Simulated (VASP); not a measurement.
# LaP in VASP: relaxation of the atoms with r2SCAN

Aim: the relaxation of the atoms of LaP with r2SCAN.

Everything below comes from runs of VASP 6.6.1. Logs are shortened: lines on timing, memory, paths and dates and some standing lists are left out, and cuts for length are marked.

## Step 1: The cell of the first run

The cell holds a slab with vacuum, 8 atoms: a = 4.293 Å, b = 4.293 Å, c = 24.107 Å, α = 90.00°, β = 90.00°, γ = 90.00°.

## Step 2: Relaxation of the atoms, r2SCAN

File POSCAR:

```
LaP
1.0
    4.2931675104      0.0000000000      0.0000000000
    0.0000000000      4.2931675104      0.0000000000
    0.0000000000      0.0000000000     24.1071835782
La P
4 4
Direct
    0.0000000000      0.0000000000      0.3111105856
    0.5000000000      0.5000000000      0.4370368619
    0.0000000000      0.0000000000      0.5629631381
    0.5000000000      0.5000000000      0.6888894144
    0.5000000000      0.5000000000      0.3111105856
    0.0000000000      0.0000000000      0.4370368619
    0.5000000000      0.5000000000      0.5629631381
    0.0000000000      0.0000000000      0.6888894144
```

File INCAR.step1:

```
  PREC = Accurate
  ENCUT = 520
  ISMEAR = 0
  SIGMA = 0.05
  LREAL = F
  LASPH = T
  NELM = 100
  LDIPOL = T
  IDIPOL = 3
  DIPOL = 0.5 0.5 0.500
  GGA = PE
  ALGO = Normal
  EDIFF = 1E-4
  LWAVE = T
  LCHARG = F
  KPAR = 4
```

File INCAR.step2:

```
  PREC = Accurate
  ENCUT = 520
  EDIFF = 1E-6
  ISMEAR = 0
  SIGMA = 0.05
  LREAL = F
  LASPH = T
  NELM = 100
  ALGO = Normal
  ISIF = 2
  LWAVE = F
  LCHARG = F
  LDIPOL = T
  IDIPOL = 3
  DIPOL = 0.5 0.5 0.500
  METAGGA = R2SCAN
  LMIXTAU = T
  IBRION = 2
  NSW = 80
  EDIFFG = -0.02
  ISTART = 1
  KPAR = 4
```

File KPOINTS:

```
Automatic mesh
0
Gamma
  8 8 1
```

Potentials or basis: VASP PAW PBE potentials, release 64 (La, P).

Run with:

```
> cat potpaw_PBE.64/La/POTCAR potpaw_PBE.64/P/POTCAR > POTCAR
> cp INCAR.step1 INCAR
> mpirun -np 4 vasp_std > vasp.out
> cp INCAR.step2 INCAR
> mpirun -np 4 vasp_std > vasp.out
```

OUTCAR:

```text
PREC = Accurate
   ENCUT = 520
   EDIFF = 1E-6
   ISMEAR = 0
   LREAL = F
   LASPH = T
   NELM = 100
   ISIF = 2
   METAGGA = R2SCAN
   IBRION = 2
   NSW = 80
   EDIFFG = -0.02
   ISTART = 1

 ion  position               nearest neighbor table
   1  0.000  0.000  0.311-   5 3.04   5 3.04   5 3.04   5 3.04   6 3.04
   2  0.500  0.500  0.437-   7 3.04   6 3.04   6 3.04   6 3.04   6 3.04   5 3.04
   3  0.000  0.000  0.563-   6 3.04   7 3.04   7 3.04   7 3.04   7 3.04   8 3.04
   4  0.500  0.500  0.689-   8 3.04   8 3.04   8 3.04   8 3.04   7 3.04
   5  0.500  0.500  0.311-   1 3.04   1 3.04   1 3.04   1 3.04   2 3.04
   6  0.000  0.000  0.437-   3 3.04   2 3.04   2 3.04   2 3.04   2 3.04   1 3.04
   7  0.500  0.500  0.563-   2 3.04   3 3.04   3 3.04   3 3.04   3 3.04   4 3.04
   8  0.000  0.000  0.689-   4 3.04   4 3.04   4 3.04   4 3.04   3 3.04

  LATTYP: Found a simple tetragonal cell.
 ALAT       =     4.2931675104
 C/A-ratio  =     5.6152441105

  Lattice vectors:

 A1 = (   4.2931675104,   0.0000000000,   0.0000000000)
 A2 = (   0.0000000000,   4.2931675104,   0.0000000000)
 A3 = (   0.0000000000,   0.0000000000,  24.1071835782)

Analysis of symmetry for initial positions (statically):
=====================================================================
 Subroutine PRICEL returns:
 Original cell was already a primitive cell.

 Routine SETGRP: Setting up the symmetry group for a
 simple tetragonal supercell.

 Subroutine GETGRP returns: Found 16 space group operations
 (whereof  8 operations were pure point group operations)
 out of a pool of 16 trial point group operations.

The static configuration has the point symmetry C_4v.
 The point group associated with its full space group is D_4h.

Analysis of symmetry for dynamics (positions and initial velocities):
=====================================================================
 Subroutine PRICEL returns:
 Original cell was already a primitive cell.

 Routine SETGRP: Setting up the symmetry group for a
 simple tetragonal supercell.

 Subroutine GETGRP returns: Found 16 space group operations
 (whereof  8 operations were pure point group operations)
 out of a pool of 16 trial point group operations.

The dynamic configuration has the point symmetry C_4v.
 The point group associated with its full space group is D_4h.

[... 148 lines left out ...]
  free energy    TOTEN  =      -167.93515100 eV

  energy without entropy =     -167.93511422  energy(sigma->0) =     -167.93513261

------------------------ aborting loop because EDIFF is reached ----------------------------------------

  FORCE on cell =-STRESS in cart. coord.  units (eV):
  Direction    XX          YY          ZZ          XY          YZ          ZX
  --------------------------------------------------------------------------------------
  -------------------------------------------------------------------------------------
  Total       -3.7878449     -3.7878449     -2.9562483      0.0000000      0.0000000     -0.0000000
  in kB      -13.6584252    -13.6584252    -10.6598071      0.0000000      0.0000000     -0.0000000
  external PRESSURE =     -12.6588859 kB  Pullay stress =       0.0000000 kB
[... 157 lines left out ...]
 number of electron      63.9999981 magnetization

------------------------ aborting loop because EDIFF is reached ----------------------------------------

 vacuum level on the upper side and lower side of the slab       (xc-potential included)        -0.049        -0.049

  FORCE on cell =-STRESS in cart. coord.  units (eV):
  Direction    XX          YY          ZZ          XY          YZ          ZX
  --------------------------------------------------------------------------------------
  -------------------------------------------------------------------------------------
  Total       -3.1699923     -3.1699923     -1.3992845      0.0000000      0.0000000      0.0000000
  in kB      -11.4305372    -11.4305372     -5.0456191      0.0000000      0.0000000      0.0000000
  external PRESSURE =      -9.3022312 kB  Pullay stress =       0.0000000 kB
[... 107 lines left out ...]
  FREE ENERGIE OF THE ION-ELECTRON SYSTEM (eV)
  ---------------------------------------------------
  free  energy   TOTEN  =      -167.9751440253 eV

  energy  without entropy=     -167.9750267976  energy(sigma->0) =     -167.97508541

 dipolmoment           0.000000      0.000000      0.000000 electrons x Angstroem

--------------------------------------- Ionic step        8  -------------------------------------------

 number of electron      63.9999984 magnetization

------------------------ aborting loop because EDIFF is reached ----------------------------------------
[... 37 lines left out ...]
--------------------------------------- Ionic step        9  -------------------------------------------

 number of electron      63.9999985 magnetization

 dipolmoment           0.000000      0.000000     -0.000000 electrons x Angstroem

 Free energy of the ion-electron system (eV)
  ---------------------------------------------------
  ext. energy  EPLUGINS =         0.00000000
  ---------------------------------------------------
  free energy    TOTEN  =      -167.97741959 eV

  energy without entropy =     -167.97723083  energy(sigma->0) =     -167.97732521

 E-fermi :   1.4191     XC(G=0):  -5.5589

 val. band max:        1.3453100203   @ k =   0.0000   0.0000   0.0000
 cond. band min:       1.4823620816   @ k =   0.0000   0.0000   0.0000
 fundamental gap:      0.1370520613
 Fermi energy:         1.4191212816

 k-point     1 :       0.0000    0.0000    0.0000
  band No.  band energies     occupation
      1     -32.0089      2.00000
      2     -32.0088      2.00000
      3     -31.6897      2.00000
      4     -31.6598      2.00000
      5     -15.4943      2.00000
      6     -15.4932      2.00000
[... 604 lines left out ...]
     37       3.9881      0.00000
     38       3.9881      0.00000

------------------------ aborting loop because EDIFF is reached ----------------------------------------

 vacuum level on the upper side and lower side of the slab       (xc-potential included)         0.005         0.005

  FORCE on cell =-STRESS in cart. coord.  units (eV):
  Direction    XX          YY          ZZ          XY          YZ          ZX
  --------------------------------------------------------------------------------------
  -------------------------------------------------------------------------------------
  Total       -2.9316458     -2.9316458     -0.1193834      0.0000000      0.0000000     -0.0000000
  in kB      -10.5710942    -10.5710942     -0.4304796      0.0000000      0.0000000     -0.0000000
  external PRESSURE =      -7.1908893 kB  Pullay stress =       0.0000000 kB
[... 23 lines left out ...]
  FREE ENERGIE OF THE ION-ELECTRON SYSTEM (eV)
  ---------------------------------------------------
  free  energy   TOTEN  =      -167.9774195945 eV

  energy  without entropy=     -167.9772308300  energy(sigma->0) =     -167.97732521

 reached required accuracy - stopping structural energy minimisation

 vacuum level on the upper side and lower side of the slab         5.149         5.149
```

OSZICAR.step1:

```text
N       E                     dE             d eps       ncg     rms          rms(c)
DAV:   1     0.859427841864E+03    0.85943E+03   -0.22300E+04  1140   0.176E+03
DAV:   2     0.299021103094E+03   -0.56041E+03   -0.54502E+03  1500   0.384E+02
DAV:   3    -0.288376390837E+01   -0.30190E+03   -0.29928E+03  1996   0.293E+02
DAV:   4    -0.504270052481E+02   -0.47543E+02   -0.46256E+02  2024   0.145E+02
[... 12 lines left out ...]
DAV:  17    -0.523760573264E+02   -0.51484E-03   -0.91894E-05   904   0.114E-01    0.161E-02
DAV:  18    -0.523765925776E+02   -0.53525E-03   -0.10588E-04   936   0.771E-02    0.102E-02
DAV:  19    -0.523769327263E+02   -0.34015E-03   -0.10018E-04   952   0.851E-02    0.374E-03
DAV:  20    -0.523770346042E+02   -0.10188E-03   -0.36678E-05   880   0.605E-02    0.213E-03
DAV:  21    -0.523770639667E+02   -0.29363E-04   -0.22098E-05   840   0.659E-02
   1 F= -.52377064E+02 E0= -.52376489E+02  d E =-.115006E-02
```

Wall time 41 min (4 MPI ranks of Intel Xeon 6975P-C (Granite Rapids), shared host); peak memory 0.69 GiB.

What came out:

```
Free energy                  : -167.9774 eV
Energy gained by relaxing    : 5.3 meV/atom
Ionic steps                  : 9
Largest force after relaxing : 0.011 eV/Å
Band gap on the k mesh       : 0.14 eV
```

Forces on the atoms (eV/Å):
```
La   0.000  0.000  0.009
La   0.000  0.000 -0.009
La   0.000  0.000  0.009
La   0.000  0.000 -0.009
P    0.000  0.000 -0.005
P    0.000  0.000  0.011
P    0.000  0.000 -0.011
P    0.000  0.000  0.005
```

Step by step:
```csv
step,energy change (eV),largest force (eV/Å),pressure (GPa)
1,0.0000,0.4012,-1.27
2,-0.0194,0.2590,-1.13
3,-0.0308,0.1278,-1.03
4,-0.0327,0.1531,-0.97
5,-0.0356,0.1065,-0.93
6,-0.0378,0.1101,-0.86
7,-0.0400,0.0640,-0.83
8,-0.0421,0.0288,-0.75
9,-0.0423,0.0110,-0.72
```

Final structure:
```cif
data_structure
_symmetry_space_group_name_H-M 'P 1'
_symmetry_Int_Tables_number 1
_cell_length_a 4.2932
_cell_length_b 4.2932
_cell_length_c 24.1072
_cell_angle_alpha 90.000
_cell_angle_beta 90.000
_cell_angle_gamma 90.000
_cell_volume 444.33
loop_
_atom_site_label
_atom_site_type_symbol
_atom_site_fract_x
_atom_site_fract_y
_atom_site_fract_z
_atom_site_occupancy
La1 La 0.00000 0.00000 0.31459 1
La2 La 0.50000 0.50000 0.43701 1
La3 La 0.00000 0.00000 0.56299 1
La4 La 0.50000 0.50000 0.68541 1
P1 P 0.50000 0.50000 0.31363 1
P2 P 0.00000 0.00000 0.43643 1
P3 P 0.50000 0.50000 0.56357 1
P4 P 0.00000 0.00000 0.68637 1
```

Caveat: semilocal functionals underestimate gaps, and a narrow one can read as zero; the PAW data sets were made with another functional, which shifts forces and pressure a little; spin-orbit coupling is left out, which moves the levels of the heavy elements.
